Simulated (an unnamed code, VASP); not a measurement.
**Cross-check of NbC (NbC strained to the junction's net) between VASP and the unnamed code**

Wanted: the spread between two codes on one cell, functional and k mesh. The cell is generated by rule, not measured, and may not be a known phase. The structure shown is the end of the unnamed-code relaxation below.

Calculated with the unnamed code; plane waves, with VASP 6.6.1 beside it; PBE.

**1. Starting point**

Symmetry: R-3m, No. 166, trigonal system. Conventional cell: a = 3.114 Å, b = 3.114 Å, c = 7.870 Å, α = 90.00°, β = 90.00°, γ = 120.00°. Nearest to Nb lie 6 C at 2.23 Å. C has 6 Nb at 2.23 Å nearest. Farther neighbours are not listed.

**2. The unnamed code: relaxation, PBE**

The unnamed code runs on its default PAW (the set named soft_2) files.

This run makes the geometry at which the two programs are then compared.

input.yaml reads:

```yaml
crystal:
  lattice:
    - [3.114, 0.0, 0.0]
    - [-1.557, 2.6968031074, 0.0]
    - [0.0, 0.0, 7.9107909366]
  atoms:
    - { symbol: Nb, position: [0.0, 0.0, 0.0] }
    - { symbol: C, position: [0.3333333333, 0.6666666667, 0.1666666667] }
    - { symbol: Nb, position: [0.6666666667, 0.3333333333, 0.3333333333] }
    - { symbol: C, position: [0.0, 0.0, 0.5] }
    - { symbol: Nb, position: [0.3333333333, 0.6666666667, 0.6666666667] }
    - { symbol: C, position: [0.6666666667, 0.3333333333, 0.8333333333] }
kpoints:
  mp_grid: { grid: [12, 12, 4] }
scf:
  occupations: { method: fermi_dirac, width: 0.1 }
  max_iter: 150
hamiltonian:
  xc: pbe
relax:
  f_tol: 0.01
  max_steps: 40
  cell: { fix: [a, b, angles] }
```

The run is started by

```sh
> dft run input.yaml --threads 4 --pin off --max-ram 10240MiB --backend cpu --events-out ev --progress --plain --runs-dir out
```

Numbers of over 12 decimals in the logs are rounded to 6 here.

Output:

```text
Engine: dft, aarch64-unknown-linux-gnu
Pseudopotentials: kind: paw
Pseudopotential: Nb, paw, valence charge 13, recommended cutoff 420 eV (normal), Nb.paw
Pseudopotential: C, paw, valence charge 4, recommended cutoff 420 eV (normal), C.paw
Functional definition: PBE
  parameter kappa = 0.804
  parameter beta = 0.066725
  exchange = pbe_x(kappa = kappa, mu = beta*pi^2/3)
  correlation = pbe_c(beta = beta)
Crystal: 6 atoms, lattice volume = 66.434 Å³
Basis set: ecut = 420 eV, 1275 PW (Γ), exchange–correlation on 48×48×108 points (8 copies of the dense FFT grid, shifted against one another)
Bands: 32, of which v1, the nominal top of the filled ones, is band 26 counted from 1 (25 counted from 0)
Symmetry: 36 space group operations
Space group: R-3m (ITA 166), of the structure as read, at distance tolerance 4.1e-5 Å
k-points: 69 of 576
Non-local potential: Nb, projectors of the file, l = 0: 3, l = 1: 2, l = 2: 2, l = 3: 1
Non-local potential: C, projectors of the file, l = 0: 2, l = 1: 2, l = 2: 1
PAW form: soft (Blöchl's): semilocal exchange-correlation on the pseudo side does not see the compensation charge
PAW one-centre angular grid: Nb, 590 points (default); XC on 64 Gauss nodes
PAW one-centre angular grid: C, 110 points (default); XC on 64 Gauss nodes
Initial density: superposition of atomic densities (neutral atoms: chi_scale 0, normalization atom), corrected by the library's trained network
Initial wavefunctions: pseudopotential atomic-orbital guess
Functional: x = pbe(κ = 0.804, μ = 0.219515), c = pbe(β = 0.066725)
SCF iter   1: F=—  HF=-14412.897313 eV  |F-HF|=—  |Δ(HF+E_count)|=         —  Δρ=4.02e-3  dr2=1.33e-2  ethr=1.77e-3  ⟨swp⟩=5.0  Hψ=8863  notcnv=0
preconditioner: auto → Kerker (q_TF=auto, 2.611 Å⁻¹)  [metal: Δε(μ)=0.021 eV  Ē_g=7.597 eV  σ=0.100 eV  W_gap=0.05  n_scr=24 (ndim 8)  ℏωp=23.7 eV  f_vac=0.000  D(μ)=2.37/eV (n_scr^D=24)]
SCF iter   2: F=—  HF=-14412.893642 eV  |F-HF|=—  |Δ(HF+E_count)|=   3.67e-3  Δρ=1.09e-3  dr2=4.89e-4  ethr=2.60e-5  ⟨swp⟩=2.1  Hψ=3381  notcnv=0
SCF iter   3: F=—  HF=-14412.893727 eV  |F-HF|=—  |Δ(HF+E_count)|=   8.51e-5  Δρ=5.09e-4  dr2=7.14e-5  ethr=9.59e-7  ⟨swp⟩=2.0  Hψ=2853  notcnv=0
SCF iter   4: F=—  HF=-14412.893831 eV  |F-HF|=—  |Δ(HF+E_count)|=   1.04e-4  Δρ=6.82e-5  dr2=2.20e-6  ethr=1.40e-7  ⟨swp⟩=2.7  Hψ=3734  notcnv=0
iter 5 did not close the SCF: its close was put off for the readings that it lacked (scf_convergence_deferred on its scf_iter line)
SCF iter   5: F=-14412.893832 eV  HF=-14412.893832 eV  |F-HF|=1.01e-8  |Δ(HF+E_count)|=   9.59e-7  Δρ=1.29e-5  dr2=4.73e-8  ethr=4.31e-9  ⟨swp⟩=2.0  Hψ=3087  notcnv=0
SCF iter   6: F=-14412.893832 eV  HF=-14412.893832 eV  |F-HF|=1.28e-9  |Δ(HF+E_count)|=   1.42e-8  Δρ=2.14e-6  dr2=3.18e-9  ethr=9.27e-11  ⟨swp⟩=1.8  Hψ=6694  notcnv=0
SCF 1 converged in 6 iterations: F = -14412.893832 eV  dr2 = 3.18e-9
  greatest PAW one-centre occupation: 0.998 electrons in one spin orbital (limit 2), on the Nb atom at site 4 (counted from 0), in its partial waves of l = 0
relax step   1: F+E_penalty+E_count = -14412.89383158 eV  Δ(F+E_penalty+E_count) = +0.000e0 eV  max|allowed force component| = 4.450e-26 eV/Å  Δτ_max = 0.0000 Å  P = +5.886 GPa  Ω = 66.434 Å³  fix = [a, b, alpha, beta, gamma]  reactions: a +10.275, b +10.275 GPa  (6 SCF iters, dr2 threshold 1.00e-7 eV, accepted)
[...]
relax step   2: F+E_penalty+E_count = -14412.89543674 eV  Δ(F+E_penalty+E_count) = -1.605e-3 eV  max|allowed force component| = 4.829e-27 eV/Å  Δτ_max = 0.0000 Å  P = +9.119 GPa  Ω = 65.785 Å³  energy of the carried Pulay correction = +9.624e-4 eV  fix = [a, b, alpha, beta, gamma]  reactions: a +12.371, b +12.371 GPa  (5 SCF iters, dr2 threshold 6.00e-7 eV, accepted)
[...]
relax step   3: F+E_penalty+E_count = -14412.89745578 eV  Δ(F+E_penalty+E_count) = -2.019e-3 eV  max|allowed force component| = 3.713e-26 eV/Å  Δτ_max = 0.0000 Å  P = +7.564 GPa  Ω = 66.093 Å³  energy of the carried Pulay correction = +5.043e-4 eV  fix = [a, b, alpha, beta, gamma]  reactions: a +11.360, b +11.360 GPa  (4 SCF iters, dr2 threshold 6.00e-7 eV, accepted)
[...]
relax step   4: F+E_penalty+E_count = -14412.89700347 eV  Δ(F+E_penalty+E_count) = +4.523e-4 eV  max|allowed force component| = 4.469e-27 eV/Å  Δτ_max = 0.0000 Å  P = +7.555 GPa  Ω = 66.093 Å³  fix = [a, b, alpha, beta, gamma]  reactions: a +11.355, b +11.355 GPa  stress off target by 4.44e-2 GPa on what of the cell is left free  SCF on the basis re-selected at this cell (its energy is not comparable with the rows above)  (5 SCF iters)
basis re-selected at this cell: Δ(F+E_penalty+E_count) = +4.523e-4 eV, ΔP = -0.008 GPa vs the last step (what re-selecting the basis moved, of the pressure what is left beyond the Pulay correction that the steps carried, after the strain that the cell walked since its last selection, with what the two solves' SCF thresholds leave and, on support functions, any second-order correction that the steps lacked; it is no m [...]
SCF converged after 5 iterations
Free energy (F): -14412.897003 eV
Harris-Foulkes:  -14412.897003 eV  (|F-HF|=1.82e-12)
Internal energy: -14412.821704 eV  (E = F + TS)
E sigma→0 (E₀):  -14412.859354 eV
Entropy (-TS):   -0.075299 eV (-12.550 meV/atom)
Fermi energy:    19.082927 eV
--- Per-component energies (eV) ---
  E_band       = -85.101635
  E_kinetic    = 1457.539953
  E_local      = -2077.192252  (includes V_loc(G=0)·N_el)
  E_nonlocal   = 431.766826
  E_hartree    = 633.146590
  E_xc         = -676.818039
  E_vxc        = -825.717411  (∫ρ·V_xc dr)
  E_paw        = -9514.249523  (= ΣΔE_a)
  E_vpaw       = -337.792008  (= ΣTr[D̂ρ^β])
  E_aug_tail   = 0.000042  (compensation charges beyond the density's cutoff)
  E_ewald      = -4667.015301
  E_smearing   = -0.075299  (= −TS)
  E_closure    = -0.000000  (closes the sum)
  Σ components = -14412.897003   (vs F -14412.897003, Δ=0.00e0)
--- Forces (eV/Å), atoms counted from 1 ---
  atom   1  Nb     0.00000000     0.00000000     0.00000000
  atom   2  C      0.00000000     0.00000000     0.00000000
  atom   3  Nb     0.00000000    -0.00000000     0.00000000
  atom   4  C      0.00000000     0.00000000     0.00000000
  atom   5  Nb     0.00000000     0.00000000     0.00000000
  atom   6  C      0.00000000    -0.00000000    -0.00000000
  max |Σ_I F_I| component: 7.66e-27 eV/Å
--- Stress (GPa, compression-positive) ---
       11.355281      -0.000000      -0.000000
        0.000000      11.355281       0.000000
        0.000000       0.000000      -0.044412
  P = ⅓ Tr σ = 7.5554 GPa (75.554 kbar)
--- Relaxed structure (3 steps of the walk, 3 accepted, 1 SCFs on fresh bases) ---
  F+E_penalty+E_count = -14412.89700347 eV   max|allowed force component| = 4.469e-27 eV/Å   (the final SCF, on the basis selected at the relaxed cell)
  cell:  # Å, volume = 66.0927 Å³
    - [3.114000, 0, 0]
    - [-1.557000, 2.696803, 0]
    - [0, 0, 7.870198]
  atoms:
    - { symbol: Nb, position: [0, 0, 0] }
    - { symbol: C, position: [0.333333, 0.666667, 0.166667] }
    - { symbol: Nb, position: [0.666667, 0.333333, 0.333333] }
    - { symbol: C, position: [0, 0, 0.500000] }
    - { symbol: Nb, position: [0.333333, 0.666667, 0.666667] }
    - { symbol: C, position: [0.666667, 0.333333, 0.833333] }
```

Run time: 5.2 s. Hardware: 4 threads of Arm Neoverse V2, shared host; peak memory 0.43 GiB.

In the SCF lines HF is the Harris–Foulkes energy and dr2 the Hartree energy of the density residual, in eV; the loop may stop once dr2 is under the threshold and the program's other checks hold. Hψ counts applications of the Hamiltonian.

**3. VASP: single point, PBE**

The same cell, functional, mesh and smearing now go to VASP, with its own data sets.

Lines of VASP's logs that name or quote its potential files are left out.

INCAR reads:

```
PREC = Accurate
ENCUT = 520
EDIFF = 1E-6
ISMEAR = -1
SIGMA = 0.1
LREAL = F
LASPH = T
NELM = 100
ALGO = Normal
ISIF = 2
LWAVE = F
LCHARG = F
GGA = PE
NBANDS = 34
```

POSCAR reads:

```
NbC
1.0
    3.1140000000      0.0000000000      0.0000000000
   -1.5570000000      2.6968031074      0.0000000000
    0.0000000000      0.0000000000      7.8701979956
Nb C
3 3
Direct
    0.0000000000      0.0000000000      0.0000000000
    0.6666666667      0.3333333333      0.3333333333
    0.3333333333      0.6666666667      0.6666666667
    0.3333333333      0.6666666667      0.1666666667
    0.0000000000      0.0000000000      0.5000000000
    0.6666666667      0.3333333333      0.8333333333
```

KPOINTS reads:

```
Automatic mesh
0
Gamma
  12 12 4
```

PAW data sets: Nb_sv and C (PBE family, release 64).

The run is started by

```sh
> mpirun -np 1 vasp_std > vasp.out
```

Output:

```text
[banner, memory and clock lines left out]
POSCAR found type information on POSCAR NbC
 POSCAR found :  2 types and       6 ions
 LDA part: xc-table for (Slater+PW92), standard interpolation
 POSCAR, INCAR and KPOINTS ok, starting setup
 FFT: planning ... GRIDC
 FFT: planning ... GRID_SOFT
 FFT: planning ... GRID
 WAVECAR not read
 entering main loop
N       E                     dE             d eps       ncg     rms          rms(c)
DAV:   1     0.581144457688E+03    0.58114E+03   -0.27372E+04  4692   0.156E+03
DAV:   2    -0.243973945450E+02   -0.60554E+03   -0.58918E+03  5656   0.617E+02
DAV:   3    -0.703992469619E+02   -0.46002E+02   -0.45210E+02  8696   0.134E+02
DAV:   4    -0.727710277604E+02   -0.23718E+01   -0.23611E+01  7568   0.245E+01
DAV:   5    -0.728692932843E+02   -0.98266E-01   -0.98144E-01  7892   0.532E+00    0.229E+01
DAV:   6    -0.616829420356E+02    0.11186E+02   -0.63759E+01  6864   0.409E+01    0.677E+00
DAV:   7    -0.615714765746E+02    0.11147E+00   -0.41729E+00  8000   0.112E+01    0.388E+00
DAV:   8    -0.615862821483E+02   -0.14806E-01   -0.33442E-01  6936   0.292E+00    0.143E+00
DAV:   9    -0.615894119513E+02   -0.31298E-02   -0.76646E-02  8624   0.191E+00    0.536E-01
DAV:  10    -0.615885137685E+02    0.89818E-03   -0.93110E-03  7398   0.687E-01    0.197E-01
DAV:  11    -0.615887390158E+02   -0.22525E-03   -0.83630E-04  6616   0.265E-01    0.319E-02
DAV:  12    -0.615887376362E+02    0.13796E-05   -0.73300E-05  8076   0.457E-02    0.140E-02
DAV:  13    -0.615887365589E+02    0.10773E-05   -0.55138E-05  7528   0.542E-02    0.180E-02
DAV:  14    -0.615887335555E+02    0.30034E-05   -0.17976E-05  7526   0.331E-02    0.279E-03
DAV:  15    -0.615887336537E+02   -0.98288E-07   -0.35524E-07  3978   0.394E-03
   1 F= -.61588734E+02 E0= -.61551103E+02  d E =-.752603E-01
```

Parts of OUTCAR (step 3):

```text
 ion  position               nearest neighbor table
   1  0.000  0.000  0.000-   4 2.23   6 2.23   6 2.23   4 2.23   6 2.23   4 2.23
   2  0.667  0.333  0.333-   4 2.23   4 2.23   4 2.23   5 2.23   5 2.23   5 2.23
   3  0.333  0.667  0.667-   6 2.23   6 2.23   6 2.23   5 2.23   5 2.23   5 2.23
   4  0.333  0.667  0.167-   2 2.23   2 2.23   2 2.23   1 2.23   1 2.23   1 2.23
   5  0.000  0.000  0.500-   2 2.23   3 2.23   2 2.23   3 2.23   2 2.23   3 2.23
   6  0.667  0.333  0.833-   3 2.23   3 2.23   3 2.23   1 2.23   1 2.23   1 2.23

   3 primitive cells build up your supercell.

   3 primitive cells build up your supercell.

----------------------------------------------------------------------------------------

  volume of cell :      22.0309

  direct lattice vectors                    reciprocal lattice vectors
     0.000000000 -1.797868738  2.623399332    -0.000000000 -0.370809421  0.127061606
     1.557000000  0.898934369  2.623399332     0.321130379  0.185404711  0.127061606
    -1.557000000  0.898934369  2.623399332    -0.321130379  0.185404711  0.127061606

 Following reciprocal coordinates:
            Coordinates               Weight
  0.000000  0.000000  0.000000      1.000000
  0.083333  0.000000  0.000000      6.000000
  0.166667 -0.000000  0.000000      6.000000
  0.250000  0.000000  0.000000      6.000000
  0.333333 -0.000000  0.000000      6.000000
  0.416667  0.000000  0.000000      6.000000
  0.500000  0.000000  0.000000      3.000000
  0.083333  0.083333  0.000000      6.000000
[...]
32      16.1213      0.00000
     33      16.2021      0.00000
     34      17.9570      0.00000

 k-point    19 :       0.3333    0.3333    0.0000
  band No.  band energies     occupation
      1     -42.8197      2.00000
      2     -42.8197      2.00000
      3     -42.8197      2.00000
      4     -19.2517      2.00000
      5     -19.2517      2.00000
      6     -19.2517      2.00000
      7     -19.2101      2.00000
      8     -19.2101      2.00000
      9     -19.2101      2.00000
     10     -18.8567      2.00000
     11     -18.8567      2.00000
     12     -18.8567      2.00000
     13       1.7658      2.00000
     14       1.7658      2.00000
     15       1.7658      2.00000
     16       6.9114      2.00000
     17       6.9114      2.00000
     18       6.9114      2.00000
     19       8.3802      2.00000
     20       8.3802      2.00000
     21       8.3802      2.00000
     22       8.4592      2.00000
     23       8.4592      2.00000
     24       8.4592      2.00000
     25      13.6372      0.00039
     26      13.6372      0.00039
     27      13.6372      0.00039
     28      14.7700      0.00000
     29      14.7700      0.00000
     30      14.7700      0.00000
     31      16.1351      0.00000
     32      16.1351      0.00000
     33      16.1351      0.00000
     34      18.3039      0.00000

 k-point    20 :       0.0000    0.0000    0.2500
  band No.  band energies     occupation
      1     -42.9590      2.00000
      2     -42.9158      2.00000
      3     -42.8722      2.00000
      4     -19.4726      2.00000
      5     -19.1231      2.00000
      6     -18.7534      2.00000
      7     -18.7094      2.00000
      8     -18.7094      2.00000
      9     -18.6788      2.00000
     10     -18.6788      2.00000
     11     -18.6479      2.00000
     12     -18.6479      2.00000
     13      -0.5759      2.00000
     14       0.6599      2.00000
     15       2.4108      2.00000
     16       5.6522      2.00000
     17       7.9161      2.00000
     18       7.9249      2.00000
     19       7.9249      2.00000
     20       9.0502      2.00000
     21       9.0502      2.00000
     22      10.4467      2.00000
     23      11.1065      2.00000
     24      11.1065      2.00000
     25      12.0937      1.99800
     26      12.0937      1.99800
     27      12.8272      0.78838
     28      13.0866      0.09274
     29      13.0866      0.09274
     30      13.9598      0.00002
     31      14.4863      0.00000
     32      14.4863      0.00000
     33      14.5441      0.00000
     34      14.5466      0.00000

 k-point    21 :       0.0833    0.0000    0.2500
  band No.  band energies     occupation
      1     -42.9521      2.00000
      2     -42.9100      2.00000
      3     -42.8678      2.00000
      4     -19.4534      2.00000
      5     -19.1224      2.00000
      6     -18.7759      2.00000
      7     -18.7659      2.00000
      8     -18.7111      2.00000
      9     -18.7107      2.00000
     10     -18.6994      2.00000
     11     -18.6922      2.00000
     12     -18.6476      2.00000
     13      -0.4199      2.00000
     14       0.7358      2.00000
     15       2.3498      2.00000
     16       5.7342      2.00000
     17       7.7059      2.00000
     18       7.9203      2.00000
     19       8.0985      2.00000
     20       8.8656      2.00000
     21       9.3874      2.00000
     22      10.2592      2.00000
     23      10.4702      2.00000
     24      10.6668      2.00000
     25      11.7685      1.99992
     26      12.3771      1.96646
     27      12.4322      1.94252
     28      13.3331      0.00823
     29      13.6883      0.00024
     30      14.2738      0.00000
     31      14.4206      0.00000
     32      14.4297      0.00000
     33      14.5957      0.00000
     34      15.6080      0.00000

 [... further k-points ...]

------------------------ aborting loop because EDIFF is reached ----------------------------------------

  FORCE on cell =-STRESS in cart. coord.  units (eV):
  Direction    XX          YY          ZZ          XY          YZ          ZX
  --------------------------------------------------------------------------------------
  augment    60.46902    60.46904    60.20143     0.00001    -0.00000     0.00000
  -------------------------------------------------------------------------------------
  Total        4.4786270      4.4786270     -0.2269173      0.0000000      0.0000000      0.0000000
  in kB      108.5680343    108.5680343     -5.5007845      0.0000000      0.0000000      0.0000000
  external PRESSURE =      70.5450947 kB  Pullay stress =       0.0000000 kB

 VOLUME and BASIS-vectors are now :
 -----------------------------------------------------------------------------
  energy-cutoff  :      520.00
  volume of cell :       66.09
      direct lattice vectors                 reciprocal lattice vectors
     3.114000000  0.000000000  0.000000000     0.321130379  0.185404711  0.000000000
    -1.557000000  2.696803107  0.000000000     0.000000000  0.370809421  0.000000000
     0.000000000  0.000000000  7.870197996     0.000000000  0.000000000  0.127061606

 POSITION                                       TOTAL-FORCE (eV/Angst)
 -----------------------------------------------------------------------------------
      0.00000      0.00000      0.00000        -0.000000     -0.000000     -0.000000
      1.55700      0.89893      2.62340        -0.000000     -0.000000     -0.000000
     -0.00000      1.79787      5.24680         0.000000      0.000000      0.000000
     -0.00000      1.79787      1.31170         0.000000     -0.000000      0.000000
      0.00000      0.00000      3.93510         0.000000     -0.000000     -0.000000
      1.55700      0.89893      6.55850        -0.000000     -0.000000     -0.000000
 -----------------------------------------------------------------------------------
    total drift:                                0.000000     -0.000000     -0.000000

  FREE ENERGIE OF THE ION-ELECTRON SYSTEM (eV)
  ---------------------------------------------------
  free  energy   TOTEN  =       -61.5887336537 eV

  energy  without entropy=      -61.5134733372  energy(sigma->0) =      -61.55110350

[... 3 further parts left out ...]
```

The run ends at a pressure of 7.05 GPa.

**4. Comparison**

Known differences besides the potentials themselves: the cutoff is 420 eV in the unnamed code and 520 eV in VASP; the unnamed code's pressure holds a Pulay correction, VASP's none. Total energies have different zeros and are not compared.

Compared:

| quantity | unnamed code | VASP | difference |
| --- | --- | --- | --- |
| pressure (GPa) | 7.56 | 7.05 | +0.50 |

**5. Summary of results**

```
difference in pressure (single point, PBE) : 0.50 GPa
```

In words: The difference in pressure is 0.50 GPa (single point, PBE), within the 1 GPa picked in this series as the mark of a large difference. 1 further pair of this series is not shown here. Such differences can come from data sets, numerical settings and the points named under the comparisons, not from the functional's error against experiment.

[Lines on the potential files, build, host, timing and source positions are cut from VASP's logs without a mark.]

[Logs are printed without paths, hosts, clocks, repeated set-up lines and the standing remarks that a program may print on its own settings, such as how far it seeks lower states.]

[Hosts, paths, dates, database ids (printed as entryN), source tags and the programs' standing remarks are cut or masked in the printed files.]

[VASP runs that did not converge can be left out without a line of their own.]
